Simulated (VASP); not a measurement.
# V₈H: nudged elastic band

V₈H, defect, 9 atoms in the cell. PBE, nudged elastic band; PAW potentials V_sv, H (PBE set).

Path: an interstitial H atom hops to the next site of its kind; Moving images: 3; Length of the hop (Å): 1.071.

## Input

INCAR.step1:
```
PREC     = Normal         # precision mode
ENCUT    = 300            # plane-wave cutoff, eV
EDIFF    = 1E-6           # SCF threshold, eV
ISMEAR   = 1              # smearing method
SIGMA    = 0.1            # smearing width, eV
LREAL    = F              # projectors in reciprocal space
LASPH    = T              # aspherical terms in the spheres
NELM     = 100            # most SCF steps
ALGO     = Normal         # electronic algorithm
LWAVE    = F              # write WAVECAR
LCHARG   = F              # write CHGCAR
ISPIN    = 2              # spin polarisation
MAGMOM   = 2 2 2 2 2 2 2 2 0 # initial moments
LMAXMIX  = 4              # l up to which the mixer works
IBRION   = 2              # ionic algorithm
NSW      = 100            # ionic steps
ISIF     = 2              # what is computed and relaxed
EDIFFG   = -0.02          # ionic threshold
POTIM    = 0.5            # step
KPAR     = 6             
```

INCAR.step3, as INCAR.step1 but for:
```
- IBRION = 2
- ISIF = 2
- EDIFFG = -0.02
- POTIM = 0.5
- KPAR = 6
+ IBRION = 1
+ POTIM = 0.3
+ EDIFFG = -0.05
+ SPRING = -5
+ IMAGES = 3
+ KPAR = 2
```

KPOINTS:
```
k-points
0
Gamma
  5 5 5
```

00/POSCAR:
```
V8H
1.0
   -3.0287000000      3.0287000000      3.0287000000
    3.0287000000     -3.0287000000      3.0287000000
    3.0287000000      3.0287000000     -3.0287000000
V H
8 1
Direct
    0.9952541410      0.9885559239      0.9838100649
    0.9933017829      0.9885559239      0.5047458590
    0.9990030318      0.5024820379      0.9965209939
    0.9952541410      0.5114440761      0.5066982171
    0.4940389560      0.9975179621      0.9965209939
    0.5034790061      0.9975179621      0.5009969682
    0.5034790061      0.5024820379      0.0059610440
    0.5161899351      0.5114440761      0.5047458590
    0.1250000000      0.2500000000      0.3750000000
```

01/POSCAR:
```
V8H
1.0
   -3.0287000000      3.0287000000      3.0287000000
    3.0287000000     -3.0287000000      3.0287000000
    3.0287000000      3.0287000000     -3.0287000000
V H
8 1
Direct
    0.9946233830      0.9823309515      0.9868445380
    0.9947538851      0.9870162183      0.5077376038
    0.9975367054      0.4994937268      0.9980430416
    0.9946233825      0.5077788449      0.5122924311
    0.4938664017      0.9936300428      1.0002361253
    0.5032155909      0.9961789302      0.5048191785
    0.5032155912      0.4983964123      0.0070366611
    0.5181670443      0.5074064734      0.5107608044
    0.1249980160      0.2777683999      0.3472296161
```

02/POSCAR:
```
V8H
1.0
   -3.0287000000      3.0287000000      3.0287000000
    3.0287000000     -3.0287000000      3.0287000000
    3.0287000000      3.0287000000     -3.0287000000
V H
8 1
Direct
    0.9943386241      0.9769928727      0.9907396593
    0.9961295697      0.9856152875      0.5105141978
    0.9961620937      0.4967127026      0.9994494755
    0.9943386251      0.5035989655      0.5173457515
    0.4938016240      0.9900412707      1.0037607102
    0.5031157351      0.9939262714      0.5084170654
    0.5031157355      0.4946986703      0.0091894635
    0.5190632369      0.5028422606      0.5162206193
    0.1249347560      0.3055716987      0.3193630575
```

03/POSCAR:
```
V8H
1.0
   -3.0287000000      3.0287000000      3.0287000000
    3.0287000000     -3.0287000000      3.0287000000
    3.0287000000      3.0287000000     -3.0287000000
V H
8 1
Direct
    0.9946232638      0.9729566640      0.9962185935
    0.9975366579      0.9841548683      0.5133818534
    0.9947541572      0.4938496678      1.0009044255
    0.9946232633      0.4984046699      0.5216665998
    0.4938664650      0.9863490253      1.0075172063
    0.5032154882      0.9931339308      0.5122840502
    0.5032154878      0.4909314376      0.0100815574
    0.5181672485      0.4968770191      0.5212904628
    0.1249979683      0.3333427172      0.2916552511
```

04/POSCAR:
```
V8H
1.0
   -3.0287000000      3.0287000000      3.0287000000
    3.0287000000     -3.0287000000      3.0287000000
    3.0287000000      3.0287000000     -3.0287000000
V H
8 1
Direct
    0.9952538790      0.9699207606      1.0024446594
    0.9990033994      0.9826323517      0.5163710476
    0.9933018915      0.4908572321      1.0024446594
    0.9952538790      0.4928092196      0.5253331184
    0.4940390819      0.9826323517      1.0114067301
    0.5034787594      0.9920720292      0.5163710476
    0.5034787594      0.4871077117      0.0114067301
    0.5161903505      0.4908572321      0.5253331184
    0.1250000000      0.3611111111      0.2638888889
```

POSCAR.step1:
```
V8H
1.0
   -3.0287000000      3.0287000000      3.0287000000
    3.0287000000     -3.0287000000      3.0287000000
    3.0287000000      3.0287000000     -3.0287000000
V H
8 1
Direct
    0.0000000000      0.0000000000      0.0000000000
    0.0000000000      0.0000000000      0.5000000000
    0.0000000000      0.5000000000      0.0000000000
    0.0000000000      0.5000000000      0.5000000000
    0.5000000000      0.0000000000      0.0000000000
    0.5000000000      0.0000000000      0.5000000000
    0.5000000000      0.5000000000      0.0000000000
    0.5000000000      0.5000000000      0.5000000000
    0.1250000000      0.2500000000      0.3750000000
```

POSCAR.step2:
```
V8H
1.0
   -3.0287000000      3.0287000000      3.0287000000
    3.0287000000     -3.0287000000      3.0287000000
    3.0287000000      3.0287000000     -3.0287000000
V H
8 1
Direct
    0.0000000000      0.0000000000      0.0000000000
    0.0000000000      0.0000000000      0.5000000000
    0.0000000000      0.5000000000      0.0000000000
    0.0000000000      0.5000000000      0.5000000000
    0.5000000000      0.0000000000      0.0000000000
    0.5000000000      0.0000000000      0.5000000000
    0.5000000000      0.5000000000      0.0000000000
    0.5000000000      0.5000000000      0.5000000000
    0.1250000000      0.3750000000      0.2500000000
```

Commands (each step's output is kept before the next begins):
```
cat potpaw_PBE.64/V_sv/POTCAR potpaw_PBE.64/H/POTCAR > POTCAR
cp INCAR.step1 INCAR
cp POSCAR.step1 POSCAR
mpirun -np 6 vasp_std > vasp.out
cp POSCAR.step2 POSCAR
mpirun -np 6 vasp_std > vasp.out
# 00 and 04 hold the relaxed ends; the images between are interpolated (pair-distance (IDPP))
cp INCAR.step3 INCAR
mpirun -np 6 vasp_std > vasp.out
```

## Result

- Barrier (eV): 0.132
- Barrier of the reverse step (eV): 0.132
- Energy of the second end over the first (eV): 0.000
- Top of the path (share of its length): 0.50
- Length of the path (Å): 1.12
- Steps of the band: 8
- Ionic steps, all stages: 24
- Electronic steps, all stages: 404

Energy along the relaxed band:

| Image | Distance along the path (Å) | Energy above the first end (eV) | Slope along the path (eV/Å) | Largest force across the path (eV/Å) |
|---|---|---|---|---|
| 0 | 0.000 | 0.000 | relaxed end |  |
| 1 | 0.283 | 0.060 | 0.375 | 0.035 |
| 2 | 0.561 | 0.132 | 0.000 | 0.032 |
| 3 | 0.839 | 0.060 | -0.374 | 0.034 |
| 4 | 1.123 | 0.000 | relaxed end |  |

The two ends have the same energy within 0.01 eV.

Limits: the cell holds 9 atoms, so the vacancy or interstitial meets its own images and the barrier isn't that of a lone defect.

VASP 6.6.1 took 604 s on 6 cores (Intel Xeon Platinum 8488C (Sapphire Rapids)), a shared host.
